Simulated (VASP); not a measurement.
These are HSE06 screened hybrid, VASP's PBE PAW potentials (set 64) (plane waves; VASP) values and carry that method's errors.

VASP input:

### INCAR
```
SYSTEM=SeSi63
ISIF=0
ALGO=Normal   # blocked Davidson
PREC=Normal
HFSCREEN=0.2
NELMIN=4
LWAVE=.FALSE.
AEXX=0.25
LCHARG=.FALSE.
ISMEAR=0   # Gaussian
PRECFOCK=Fast
LASPH=.TRUE.   # aspherical one-centre terms
EDIFF=1E-5   # SCF stop (eV)
LREAL=Auto   # projection in real space or not
NELECT=256.0
ISYM=0
LMAXMIX=4   # l cut-off of mixed one-centre charges
NELM=50
GGA=PE
SIGMA=0.05
ENCUT=400   # plane-wave cut-off (eV)
LHFCALC=.TRUE.
```

File POSCAR:
```
SeSi63
1
   10.9370747004     0.0000000000     0.0000000000
    0.0000000000    10.9370747004     0.0000000000
    0.0000000000     0.0000000000    10.9370747004
Si Se
63 1
Direct
  0.5000383168   0.0001677398   0.0002642064
  0.6260274805   0.1247700568   0.1250259564
  0.7503517212   0.2495884879   0.0002836718
  0.8751720599   0.3739749058   0.1250210876
  0.7503629998   0.0000593648   0.2498377322
  0.8752957077   0.1248709430   0.3740186659
  0.9999940822   0.9999962387   0.9999703940
  0.1249886985   0.1249930919   0.1249799906
  0.2497768967   0.2497573677   0.0001013662
  0.3749105867   0.3748595623   0.1240243314
  0.4999810453   0.4999528590   0.0001925601
  0.6251755694   0.6252059680   0.1238159885
  0.7503043285   0.7503114318   0.9999059489
  0.8750165404   0.8750091214   0.1250118407
  0.2497979673   0.0002007347   0.2498253489
  0.3749910187   0.1240936043   0.3750097053
  0.4978011146   0.2485989905   0.2485791533
  0.6342320949   0.3662545877   0.3662203617
  0.7517990500   0.5027005007   0.2484202822
  0.8762712950   0.6253184597   0.3750093773
  0.5000079653   0.0000190918   0.5000052432
  0.6250830242   0.1238769899   0.6251513394
  0.7518139288   0.2483614191   0.5025595618
  0.8763705669   0.3748325298   0.6252582128
  0.7502358574   0.0000151394   0.7503163234
  0.8749938748   0.1250044512   0.8750109725
  0.9998458393   0.5000207678   0.0003628000
  0.1247081794   0.6260056646   0.1248900845
  0.2496517287   0.7504347456   0.0002999448
  0.3740190042   0.8754647586   0.1249016153
  0.0000686229   0.2497587336   0.2497751862
  0.1239699198   0.3749133692   0.3749108967
  0.2484139441   0.4976730733   0.2483893970
  0.3659043461   0.6344074461   0.3659233159
  0.5026061211   0.7518987225   0.2482642027
  0.6252421796   0.8761779176   0.3750461074
  0.9997342155   0.0000009936   0.5000149747
  0.1246274812   0.1245401476   0.6259850599
  0.2482161778   0.2482935894   0.4978147904
  0.3652827672   0.3657736467   0.6350254487
  0.6341376997   0.6340839809   0.6347600904
  0.7515581306   0.7515288359   0.4978299701
  0.8751178210   0.8752506678   0.6260833892
  0.2497481421   0.0000734297   0.7503280491
  0.3739990947   0.1246942736   0.8754769266
  0.5024528021   0.2481921789   0.7520361583
  0.6251706011   0.3747244803   0.8765172914
  0.7518848622   0.4973663078   0.7520455533
  0.8753957672   0.6260037496   0.8753635256
  0.0001551694   0.7504225518   0.2497982890
  0.1247408465   0.8755574008   0.3740403913
  0.0000316340   0.5000079969   0.4999768364
  0.1237184143   0.6252706072   0.6250560427
  0.2482107706   0.7519645771   0.5024508303
  0.3749273110   0.8762189664   0.6252061276
  0.0001982834   0.2496616358   0.7503978240
  0.1245678496   0.3740472304   0.8756614491
  0.2478477035   0.5028056290   0.7522731168
  0.3748294783   0.6252982952   0.8765498247
  0.4975466024   0.7518676449   0.7520475295
  0.6259846767   0.8754966952   0.8754702557
  0.9999113753   0.7503293242   0.7502621024
  0.1250052373   0.8750045470   0.8749963551
  0.4996154084   0.5000357796   0.5006546247
```

File KPOINTS:
```
kpoints
0
gamma
 1 1 1
```

POTCAR, in this order: Si Se (PBE.64 set). Program: vasp_gam. Read from the step before: WAVECAR.

What VASP printed:

OSZICAR:
```
       N       E                     dE             d eps       ncg     rms          rms(c)
DAV:   1    -0.406073641915E+03   -0.40607E+03   -0.12726E+01   324   0.804E+00    0.194E+01
DAV:   2    -0.406185703021E+03   -0.11206E+00   -0.34009E-01   360   0.125E+00    0.125E+01
DAV:   3    -0.406168955743E+03    0.16747E-01   -0.32200E-02   351   0.372E-01    0.753E+00
DAV:   4    -0.406162582312E+03    0.63734E-02   -0.81367E-03   342   0.170E-01    0.435E+00
DAV:   5    -0.406160194825E+03    0.23875E-02   -0.10085E-03   369   0.627E-02    0.252E+00
DAV:   6    -0.406159317082E+03    0.87774E-03   -0.28257E-04   369   0.350E-02    0.144E+00
DAV:   7    -0.406159031315E+03    0.28577E-03   -0.12560E-04   342   0.225E-02    0.821E-01
DAV:   8    -0.406158943941E+03    0.87374E-04   -0.42726E-05   333   0.132E-02    0.467E-01
DAV:   9    -0.406158920017E+03    0.23924E-04   -0.13405E-05   207   0.807E-03    0.269E-01
DAV:  10    -0.406158915292E+03    0.47255E-05   -0.81558E-06   198   0.622E-03
   1 F= -.40615892E+03 E0= -.40615892E+03  d E =-.112034E-13
```

**OUTCAR**
```
------------------------ aborting loop because EDIFF is reached ----------------------------------------
  volume of cell :     1308.29
      direct lattice vectors                 reciprocal lattice vectors
    10.937074700  0.000000000  0.000000000     0.091432127  0.000000000  0.000000000
     0.000000000 10.937074700  0.000000000     0.000000000  0.091432127  0.000000000
     0.000000000  0.000000000 10.937074700     0.000000000  0.000000000  0.091432127
 POSITION                                       TOTAL-FORCE (eV/Angst)
 -----------------------------------------------------------------------------------
      5.46896      0.00183      0.00289        -0.003805     -0.001740      0.004600
      6.84691      1.36462      1.36742         0.013438     -0.018763     -0.024374
      8.20665      2.72977      0.00310         0.005019     -0.002332     -0.018240
      9.57182      4.09019      1.36736         0.025809     -0.010064     -0.027485
      8.20678      0.00065      2.73249         0.007294     -0.019075     -0.006384
      9.57317      1.36572      4.09067         0.021546     -0.026579     -0.012866
     10.93701     10.93703     10.93675        -0.000869     -0.001478      0.001738
      1.36701      1.36706      1.36692        -0.023367     -0.021681     -0.022848
      2.73183      2.73161      0.00111        -0.011657     -0.007884      0.014154
      4.10043      4.09987      1.35646         0.028658      0.029468     -0.016279
      5.46833      5.46802      0.00211         0.000112      0.003765      0.005788
      6.83759      6.83792      1.35418        -0.025776     -0.027866     -0.011380
      8.20613      8.20621     10.93605         0.008873      0.010595      0.020389
      9.57012      9.57004      1.36726         0.026059      0.024823     -0.023931
      2.73206      0.00220      2.73236        -0.008538      0.015657     -0.004851
      4.10130      1.35722      4.10151         0.022017     -0.020869      0.025400
      5.44449      2.71895      2.71873        -0.069597     -0.031211     -0.024168
      6.93664      4.00575      4.00538        -0.105205      0.095023      0.099250
      8.22248      5.49807      2.71699         0.017084      0.058820     -0.017720
      9.58384      6.83915      4.10151         0.014659     -0.029189      0.026948
      5.46862      0.00021      5.46859         0.000149      0.003498      0.004362
      6.83658      1.35485      6.83733        -0.024189     -0.010881     -0.025028
      8.22265      2.71635      5.49653         0.019425     -0.020386      0.063422
      9.58493      4.09957      6.83850         0.013495      0.031386     -0.024831
      8.20539      0.00017      8.20627         0.004114      0.017896      0.008730
      9.56987      1.36718      9.57006         0.028475     -0.022951      0.028084
     10.93539      5.46876      0.00397        -0.000069     -0.002690      0.000720
      1.36394      6.84667      1.36593        -0.018444      0.017252     -0.021755
      2.73046      8.20756      0.00328        -0.005442      0.005282     -0.019696
      4.09067      9.57502      1.36606        -0.010881      0.023129     -0.024762
      0.00075      2.73163      2.73181         0.014763     -0.007786     -0.005360
      1.35587      4.10046      4.10043        -0.017921      0.026027      0.030836
      2.71692      5.44309      2.71665        -0.026762     -0.063168     -0.022383
      4.00192      6.93856      4.00213         0.098572     -0.106571      0.098769
      5.49704      8.22357      2.71528         0.054872      0.017732     -0.013457
      6.83832      9.58282      4.10191        -0.026476      0.014678      0.023397
     10.93417      0.00001      5.46870         0.001049     -0.002482      0.006957
      1.36306      1.36210      6.84645        -0.024462     -0.018034      0.016038
      2.71476      2.71561      5.44464        -0.024082     -0.021133     -0.063534
      3.99512      4.00049      6.94532         0.114415      0.102739     -0.113178
      6.93561      6.93502      6.94242        -0.099002     -0.102275     -0.109421
      8.21985      8.21953      5.44480         0.027425      0.029824     -0.062284
      9.57123      9.57268      6.84752         0.022439      0.022134      0.010613
      2.73151      0.00080      8.20639        -0.006614     -0.019394      0.009368
      4.09046      1.36379      9.57516        -0.010786     -0.024753      0.025439
      5.49536      2.71450      8.22508         0.059513     -0.015408      0.014124
      6.83754      4.09839      9.58654        -0.026003      0.031992      0.010124
      8.22342      5.43973      8.22518         0.014546     -0.059697      0.017689
      9.57427      6.84665      9.57392         0.021355      0.011778      0.029066
      0.00170      8.20743      2.73206        -0.021075      0.007924     -0.004946
      1.36430      9.57604      4.09091        -0.028095      0.024036     -0.009339
      0.00035      5.46862      5.46828         0.000289     -0.001808      0.003422
      1.35312      6.83863      6.83628        -0.009017     -0.028571     -0.022479
      2.71470      8.22429      5.49534        -0.016682      0.016376      0.065731
      4.10061      9.58327      6.83793         0.027891      0.012584     -0.023332
      0.00217      2.73057      8.20716        -0.020751     -0.003816      0.007655
      1.36241      4.09098      9.57717        -0.026047     -0.009683      0.023619
      2.71073      5.49922      8.22767        -0.010770      0.058046      0.011058
      4.09954      6.83893      9.58689         0.029695     -0.028309      0.011196
      5.44170      8.22323      8.22520        -0.067114      0.019777      0.020512
      6.84644      9.57537      9.57508         0.011263      0.021603      0.024914
     10.93611      8.20641      8.20567         0.018154      0.007640      0.011268
      1.36719      9.56999      9.56990        -0.023423      0.024551      0.027175
      5.46433      5.46893      5.47570         0.020452      0.002489     -0.026242
 -----------------------------------------------------------------------------------
    total drift:                               -0.015924      0.002254      0.015318
  FREE ENERGIE OF THE ION-ELECTRON SYSTEM (eV)
  ---------------------------------------------------
  free  energy   TOTEN  =      -406.1589152916 eV

  energy  without entropy=     -406.1589152916  energy(sigma->0) =     -406.15891529

  exchange ACFDT corr.  =         0.00000000  see jH, gK, PRB 81, 115126
```
(Selected blocks of OUTCAR.)

The cell is charged, with a uniform compensating background. The supercell is sampled at Γ alone, which is coarse: total energies, pressure and levels can be off, energies of defects by several tenths of an eV.

The cell is a supercell with a defect, built from Si (diamond): Se_Si, charge +2. The cell's shape comes from a PBE relaxation. The run is not spin-polarised, so no state with unpaired spins was tried.
